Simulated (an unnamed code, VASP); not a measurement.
# Cu (Cu(321) slab): VASP beside the unnamed code

One calculation is typed for both programs; each brings its own data sets. How far apart do they land? Of the first pair: The structure shown is the start of the unnamed-code relaxation below; VASP solves that cell, so the two are compared at the walk's first step.

Program: the unnamed code. Level of theory: plane waves, with VASP 6.6.1 beside it; PBE. Results are calculated unless marked as measured.

### 1. Starting point

The cell holds 26 atoms: 26 Cu. Its edges and angles: a = 4.452 Å, b = 5.747 Å, c = 27.144 Å, α = 90.0°, β = 90.0°, γ = 105.0°. It derives from Cu. Slab of Cu cut on (3 2 1), 12.1 A thick, 1 x 1 surface cells, both faces free; (so at first; earlier steps may have moved the atoms). Lattice constants are starting values near those of PBE. Vacuum lies along c.

### 2. The unnamed code: relaxation, PBE

The unnamed code runs on its default PAW (the set named soft_2) files.

The two programs are compared at the cell with which this relaxation starts, whose forces are those of its first step.

File input.yaml:

```yaml
crystal:
  lattice:
    - [4.45195, 0.0, 0.0]
    - [-1.48398, 5.55255, 0.0]
    - [0.0, 0.0, 27.14368]
  atoms:
    - { symbol: Cu, position: [0.28571, 0.35714, 0.27631] }
    - { symbol: Cu, position: [0.71429, 0.14286, 0.2942] }
    - { symbol: Cu, position: [0.14286, 0.92857, 0.3121] }
    - { symbol: Cu, position: [0.57143, 0.71429, 0.32999] }
    - { symbol: Cu, position: [0.0, 0.5, 0.34789] }
    - { symbol: Cu, position: [0.42857, 0.28571, 0.36578] }
    - { symbol: Cu, position: [0.85714, 0.07143, 0.38368] }
    - { symbol: Cu, position: [0.28571, 0.85714, 0.40158] }
    - { symbol: Cu, position: [0.71429, 0.64286, 0.41947] }
    - { symbol: Cu, position: [0.14286, 0.42857, 0.43737] }
    - { symbol: Cu, position: [0.57143, 0.21429, 0.45526] }
    - { symbol: Cu, position: [0.0, 0.0, 0.47316] }
    - { symbol: Cu, position: [0.42857, 0.78571, 0.49105] }
    - { symbol: Cu, position: [0.85714, 0.57143, 0.50895] }
    - { symbol: Cu, position: [0.28571, 0.35714, 0.52684] }
    - { symbol: Cu, position: [0.71429, 0.14286, 0.54474] }
    - { symbol: Cu, position: [0.14286, 0.92857, 0.56263] }
    - { symbol: Cu, position: [0.57143, 0.71429, 0.58053] }
    - { symbol: Cu, position: [0.0, 0.5, 0.59842] }
    - { symbol: Cu, position: [0.42857, 0.28571, 0.61632] }
    - { symbol: Cu, position: [0.85714, 0.07143, 0.63422] }
    - { symbol: Cu, position: [0.28571, 0.85714, 0.65211] }
    - { symbol: Cu, position: [0.71429, 0.64286, 0.67001] }
    - { symbol: Cu, position: [0.14286, 0.42857, 0.6879] }
    - { symbol: Cu, position: [0.57143, 0.21429, 0.7058] }
    - { symbol: Cu, position: [0.0, 0.0, 0.72369] }
kpoints:
  mp_grid: { grid: [6, 4, 1] }
hamiltonian:
  xc: pbe
scf:
  occupations: { method: fermi_dirac, width: 0.1 }
output:
  forces: true
relax:
  f_tol: 0.05
  max_steps: 120
```

Launch:

```console
$ dft run input.yaml --threads 6 --pin off --max-ram 102400MiB --backend cuda --events-out ev --progress --plain --runs-dir out
```

Numbers of over 12 decimals in the logs are rounded to 6 here.

The program printed:

```text
Warning: the atoms were moved onto the symmetric positions of the space group found under crystal.symmetry.tolerance 1.0e-5 (fractional; no operation is sought that the atoms, as they stand in a round, miss by more than twice it, and no atom is moved by as much as it), and the run uses the moved positions. Before a round's move an operation carried an atom to 4.08e-5 Å from where it should land, the largest such dist [...]
Engine: dft, x86_64-unknown-linux-gnu
Pseudopotentials: kind: paw
Pseudopotential: Cu, paw, valence charge 19, recommended cutoff 420 eV (normal), Cu.paw
Functional definition: PBE
  parameter kappa = 0.804
  parameter beta = 0.066725
  exchange = pbe_x(kappa = kappa, mu = beta*pi^2/3)
  correlation = pbe_c(beta = beta)
concurrent solve slots: 5 of 6 are kept, ahead of what memory takes: no pass of the eigensolver takes more rounds on 5
device memory: the entry about to start is reckoned to put 12.7 GiB on a device that reports 78.6 GiB free
GPU FFT provider: cuFFT
GPU libraries: cuBLAS 13.8.2, cuFFT 12.4.0, cuSOLVER 12.3.4
Crystal: 26 atoms, lattice volume = 670.983 Å³
Basis set: ecut = 420 eV, 13189 PW (Γ), exchange–correlation on 60×80×384 points (8 copies of the dense FFT grid, shifted against one another)
Bands: 297, of which v1, the nominal top of the filled ones, is band 247 counted from 1 (246 counted from 0)
Symmetry: 2 space group operations
Space group: P-1 (ITA 2), of the structure as read, at distance tolerance 8.8e-5 Å
k-points: 14 of 24
Non-local potential: Cu, projectors of the file, l = 0: 3, l = 1: 2, l = 2: 3, l = 3: 1
PAW form: soft (Blöchl's): semilocal exchange-correlation on the pseudo side does not see the compensation charge
PAW one-centre angular grid: Cu, 590 points (default); XC on 64 Gauss nodes
Initial density: superposition of atomic densities (neutral atoms: chi_scale 0, normalization atom), corrected by the library's trained network
Initial wavefunctions: pseudopotential atomic-orbital guess
GPU buffer pool allocated for 230400 grid points (all kernels)
GPU transforms: local potential and band sums: pruned to the plane-wave sphere, on 30×40×192
Functional: x = pbe(κ = 0.804, μ = 0.219515), c = pbe(β = 0.066725)
SCF iter   1: F=—  HF=-172249.623679 eV  |F-HF|=—  |Δ(HF+E_count)|=         —  Δρ=1.96e-3  dr2=3.27e-1  ethr=1.77e-3  ⟨swp⟩=6.1  Hψ=16091  notcnv=0  defer=334
preconditioner: auto → LDOS  [metal: Δε(μ)=0.059 eV  Ē_g=8.395 eV  σ=0.100 eV  W_gap=0.15  n_scr=202 (ndim 8)  ℏωp=24.2 eV  f_vac=0.499  D(μ)=8.29/eV (n_scr^D=36)  β→1.0]
SCF iter   2: F=—  HF=-172249.628775 eV  |F-HF|=—  |Δ(HF+E_count)|=   5.10e-3  Δρ=1.78e-3  dr2=1.45e-2  ethr=6.62e-5  ⟨swp⟩=1.9  Hψ=5645  notcnv=0  defer=457
[...]
concurrent solve slots: 5 of 6 are kept, ahead of what memory takes: no pass of the eigensolver takes more rounds on 5
device memory: the entry about to start is reckoned to put 11.9 GiB (of the 12.7 GiB reckoned in all, the device holds 0.8 GiB already) on a device that reports 77.7 GiB free
GPU FFT provider: cuFFT
GPU libraries: cuBLAS 13.8.2, cuFFT 12.4.0, cuSOLVER 12.3.4
GPU buffer pool allocated for 230400 grid points (all kernels)
GPU transforms: local potential and band sums: pruned to the plane-wave sphere, on 30×40×192
SCF iter   1: F=—  HF=-172249.844476 eV  |F-HF|=—  |Δ(HF+E_count)|=         —  Δρ=6.85e-3  dr2=2.03e-1  ethr=3.72e-4  ⟨swp⟩=5.0  Hψ=9000  notcnv=0  defer=463
preconditioner: auto → LDOS  [metal: Δε(μ)=0.053 eV  Ē_g=8.516 eV  σ=0.100 eV  W_gap=0.13  n_scr=202 (ndim 8)  ℏωp=24.2 eV  f_vac=0.505  D(μ)=8.16/eV (n_scr^D=36)  β→1.0]
SCF iter   2: F=—  HF=-172249.876871 eV  |F-HF|=—  |Δ(HF+E_count)|=   3.24e-2  Δρ=1.02e-2  dr2=4.14e-1  ethr=4.10e-5  ⟨swp⟩=2.4  Hψ=8260  notcnv=0  defer=468  recentre
SCF iter   3: F=—  HF=-172249.813093 eV  |F-HF|=—  |Δ(HF+E_count)|=   6.38e-2  Δρ=4.56e-3  dr2=9.06e-2  ethr=4.10e-5  ⟨swp⟩=2.0  Hψ=7072  notcnv=0  defer=468
SCF iter   4: F=—  HF=-172249.802143 eV  |F-HF|=—  |Δ(HF+E_count)|=   1.10e-2  Δρ=8.07e-4  dr2=3.04e-3  ethr=1.83e-5  ⟨swp⟩=2.0  Hψ=5850  notcnv=0  defer=468
SCF iter   5: F=—  HF=-172249.795281 eV  |F-HF|=—  |Δ(HF+E_count)|=   6.86e-3  Δρ=3.22e-4  dr2=5.50e-4  ethr=6.16e-7  ⟨swp⟩=3.4  Hψ=7846  notcnv=0  defer=464
SCF iter   6: F=—  HF=-172249.795394 eV  |F-HF|=—  |Δ(HF+E_count)|=   1.14e-4  Δρ=1.49e-4  dr2=9.38e-5  ethr=1.11e-7  ⟨swp⟩=2.0  Hψ=5547  notcnv=0  defer=464
SCF iter   7: F=—  HF=-172249.795443 eV  |F-HF|=—  |Δ(HF+E_count)|=   4.84e-5  Δρ=8.96e-5  dr2=3.61e-5  ethr=1.90e-8  ⟨swp⟩=2.1  Hψ=6257  notcnv=0  defer=464
SCF iter   8: F=-172249.795448 eV  HF=-172249.795449 eV  |F-HF|=1.76e-6  |Δ(HF+E_count)|=   6.76e-6  Δρ=3.01e-5  dr2=7.08e-6  ethr=2.03e-9  ⟨swp⟩=3.2  Hψ=16031  notcnv=0
SCF 3 converged in 8 iterations: F = -172249.795448 eV  dr2 = 7.08e-6
relax step   3: F+E_penalty+E_count = -172249.79544750 eV  Δ(F+E_penalty+E_count) = -6.040e-2 eV  max|allowed force component| = 7.394e-2 eV/Å  Δτ_max = 0.1076 Å  (8 SCF iters, dr2 threshold 1.00e-5 eV, accepted)
concurrent solve slots: 5 of 6 are kept, ahead of what memory takes: no pass of the eigensolver takes more rounds on 5
device memory: the entry about to start is reckoned to put 11.9 GiB (of the 12.7 GiB reckoned in all, the device holds 0.8 GiB already) on a device that reports 77.7 GiB free
GPU FFT provider: cuFFT
GPU libraries: cuBLAS 13.8.2, cuFFT 12.4.0, cuSOLVER 12.3.4
GPU buffer pool allocated for 230400 grid points (all kernels)
GPU transforms: local potential and band sums: pruned to the plane-wave sphere, on 30×40×192
SCF iter   1: F=—  HF=-172249.793365 eV  |F-HF|=—  |Δ(HF+E_count)|=         —  Δρ=9.52e-4  dr2=3.37e-3  ethr=1.24e-5  ⟨swp⟩=3.9  Hψ=7306  notcnv=0  defer=468
preconditioner: auto → LDOS  [metal: Δε(μ)=0.047 eV  Ē_g=8.537 eV  σ=0.100 eV  W_gap=0.12  n_scr=202 (ndim 8)  ℏωp=24.2 eV  f_vac=0.505  D(μ)=8.08/eV (n_scr^D=32)  β→1.0]
SCF iter   2: F=—  HF=-172249.792213 eV  |F-HF|=—  |Δ(HF+E_count)|=   1.15e-3  Δρ=7.16e-4  dr2=2.22e-3  ethr=6.83e-7  ⟨swp⟩=2.3  Hψ=7940  notcnv=0  defer=468
SCF iter   3: F=—  HF=-172249.798162 eV  |F-HF|=—  |Δ(HF+E_count)|=   5.95e-3  Δρ=7.10e-4  dr2=2.08e-3  ethr=4.49e-7  ⟨swp⟩=2.0  Hψ=6839  notcnv=0  defer=468
SCF iter   4: F=—  HF=-172249.802991 eV  |F-HF|=—  |Δ(HF+E_count)|=   4.83e-3  Δρ=2.79e-4  dr2=3.24e-4  ethr=4.21e-7  ⟨swp⟩=2.0  Hψ=5371  notcnv=0  defer=468
SCF iter   5: F=—  HF=-172249.791738 eV  |F-HF|=—  |Δ(HF+E_count)|=   1.13e-2  Δρ=1.14e-4  dr2=5.08e-5  ethr=6.56e-8  ⟨swp⟩=2.0  Hψ=6844  notcnv=0  defer=468
SCF iter   6: F=—  HF=-172249.797006 eV  |F-HF|=—  |Δ(HF+E_count)|=   5.27e-3  Δρ=2.24e-5  dr2=2.19e-6  ethr=1.03e-8  ⟨swp⟩=2.0  Hψ=5572  notcnv=0  defer=468
SCF iter   7: F=—  HF=-172249.797007 eV  |F-HF|=—  |Δ(HF+E_count)|=   3.38e-7  Δρ=9.55e-6  dr2=3.72e-7  ethr=4.43e-10  ⟨swp⟩=2.7  Hψ=6972  notcnv=0  defer=468
SCF iter   8: F=—  HF=-172249.797007 eV  |F-HF|=—  |Δ(HF+E_count)|=   1.89e-7  Δρ=5.87e-6  dr2=1.49e-7  ethr=2.02e-11  ⟨swp⟩=5.1  Hψ=15091  notcnv=0
SCF iter   9: F=-172249.797007 eV  HF=-172249.797007 eV  |F-HF|=8.09e-9  |Δ(HF+E_count)|=   3.74e-8  Δρ=1.15e-6  dr2=7.87e-9  ethr=2.02e-11  ⟨swp⟩=4.1  Hψ=12526  notcnv=0
SCF 4 converged in 9 iterations: F = -172249.797007 eV  dr2 = 7.87e-9
relax step   4: F+E_penalty+E_count = -172249.79700705 eV  Δ(F+E_penalty+E_count) = -1.560e-3 eV  max|allowed force component| = 1.051e-2 eV/Å  Δτ_max = 0.0115 Å  (9 SCF iters, accepted)
SCF converged after 9 iterations
Free energy (F): -172249.797007 eV
Harris-Foulkes:  -172249.797007 eV  (|F-HF|=8.09e-9)
Internal energy: -172249.528256 eV  (E = F + TS)
E sigma→0 (E₀):  -172249.662631 eV
Entropy (-TS):   -0.268751 eV (-10.337 meV/atom)
Fermi energy:    5.305071 eV
--- Per-component energies (eV) ---
  E_band       = -14940.952794
  E_kinetic    = 7791.003577
  E_local      = -1278321.310012  (includes V_loc(G=0)·N_el)
  E_nonlocal   = 10164.317639
  E_hartree    = 630105.444404
  E_xc         = -2315.255497
  E_vxc        = -2986.538034  (∫ρ·V_xc dr)
  E_paw        = -43262.461196  (= ΣΔE_a)
  E_vpaw       = -11799.302630  (= ΣTr[D̂ρ^β])
  E_aug_tail   = 0.006953  (compensation charges beyond the density's cutoff)
  E_ewald      = 503588.725877
  E_smearing   = -0.268751  (= −TS)
  E_closure    = -0.000000  (closes the sum)
  Σ components = -172249.797007   (vs F -172249.797007, Δ=0.00e0)
--- Forces (eV/Å), atoms counted from 1 ---
  atom   1  Cu    -0.00165835    -0.00078359     0.01051469
  atom   2  Cu     0.00113968    -0.00111791    -0.00127780
  atom   3  Cu    -0.00048704    -0.00049473    -0.00051921
  atom   4  Cu     0.00242013     0.00179131     0.00016245
  atom   5  Cu     0.00337446    -0.00314599    -0.00155009
  atom   6  Cu    -0.00316060    -0.00122797    -0.01036829
  atom   7  Cu    -0.00224082     0.00150609    -0.00082777
  atom   8  Cu    -0.00163133     0.00263147    -0.00036766
  atom   9  Cu     0.00021128     0.00025415     0.00025582
  atom  10  Cu     0.00038931    -0.00026519     0.00071895
  atom  11  Cu    -0.00001106     0.00084532     0.00230217
  atom  12  Cu     0.00027696    -0.00001448     0.00079104
  atom  13  Cu     0.00076893     0.00078188     0.00067715
  atom  14  Cu    -0.00076893    -0.00078188    -0.00067715
  atom  15  Cu    -0.00027696     0.00001448    -0.00079104
  atom  16  Cu     0.00001106    -0.00084532    -0.00230217
  atom  17  Cu    -0.00038931     0.00026519    -0.00071895
  atom  18  Cu    -0.00021128    -0.00025415    -0.00025582
  atom  19  Cu     0.00163133    -0.00263147     0.00036766
  atom  20  Cu     0.00224082    -0.00150609     0.00082777
  atom  21  Cu     0.00316060     0.00122797     0.01036829
  atom  22  Cu    -0.00337446     0.00314599     0.00155009
  atom  23  Cu    -0.00242013    -0.00179131    -0.00016245
  atom  24  Cu     0.00048704     0.00049473     0.00051921
  atom  25  Cu    -0.00113968     0.00111791     0.00127780
  atom  26  Cu     0.00165835     0.00078359    -0.01051469
  max |Σ_I F_I| component: 1.73e-18 eV/Å
--- Relaxed structure (4 steps of the walk, 4 accepted, 0 SCFs on fresh bases) ---
  F+E_penalty+E_count = -172249.79700705 eV   max|allowed force component| = 1.051e-2 eV/Å
  atoms:
    - { symbol: Cu, position: [0.279428, 0.351014, 0.282523] }
    - { symbol: Cu, position: [0.710989, 0.145517, 0.297462] }
    - { symbol: Cu, position: [0.141122, 0.930273, 0.312846] }
    - { symbol: Cu, position: [0.568957, 0.718563, 0.329109] }
    - { symbol: Cu, position: [-0.00525154, 0.509877, 0.346672] }
    - { symbol: Cu, position: [0.429557, 0.291666, 0.366984] }
    - { symbol: Cu, position: [0.856967, 0.073102, 0.384368] }
    - { symbol: Cu, position: [0.284972, 0.857513, 0.401848] }
    - { symbol: Cu, position: [0.714047, 0.644260, 0.419664] }
    - { symbol: Cu, position: [0.140832, 0.429904, 0.437312] }
    - { symbol: Cu, position: [0.570270, 0.214391, 0.455424] }
    - { symbol: Cu, position: [-0.000145038, -0.00021394, 0.473322] }
    - { symbol: Cu, position: [0.428276, 0.785507, 0.491015] }
    - { symbol: Cu, position: [0.857438, 0.571636, 0.508985] }
    - { symbol: Cu, position: [0.285860, 0.357357, 0.526678] }
    - { symbol: Cu, position: [0.715445, 0.142752, 0.544576] }
    - { symbol: Cu, position: [0.144882, 0.927239, 0.562688] }
    - { symbol: Cu, position: [0.571668, 0.712884, 0.580336] }
    - { symbol: Cu, position: [0.000742591, 0.499630, 0.598152] }
    - { symbol: Cu, position: [0.428748, 0.284041, 0.615632] }
    - { symbol: Cu, position: [0.856157, 0.065477, 0.633016] }
    - { symbol: Cu, position: [0.290966, 0.847267, 0.653328] }
    - { symbol: Cu, position: [0.716758, 0.638580, 0.670891] }
    - { symbol: Cu, position: [0.144593, 0.426870, 0.687154] }
    - { symbol: Cu, position: [0.574726, 0.211626, 0.702538] }
    - { symbol: Cu, position: [0.00628672, 0.00612937, 0.717477] }
```

The job ended after 7.7 s (1 × NVIDIA H100 80GB HBM3 with 6 threads of AMD EPYC 7R13 (Zen 3), shared host; peak memory 1.2 GiB).

In the SCF lines HF is the Harris–Foulkes energy and dr2 the Hartree energy of the density residual, in eV; the loop may stop once dr2 is under the threshold and the program's other checks hold. Hψ counts applications of the Hamiltonian.

(Part 1 of 2 ends here.)

[Lines on the potential files, build, host, timing and source positions are cut from VASP's logs without a mark.]

[Logs are printed without paths, hosts, clocks, repeated set-up lines and the standing remarks that a program may print on its own settings, such as how far it seeks lower states.]

[Hosts, paths, dates, database ids (printed as entryN), source tags and the programs' standing remarks are cut or masked in the printed files.]

[VASP runs that did not converge can be left out without a line of their own.]
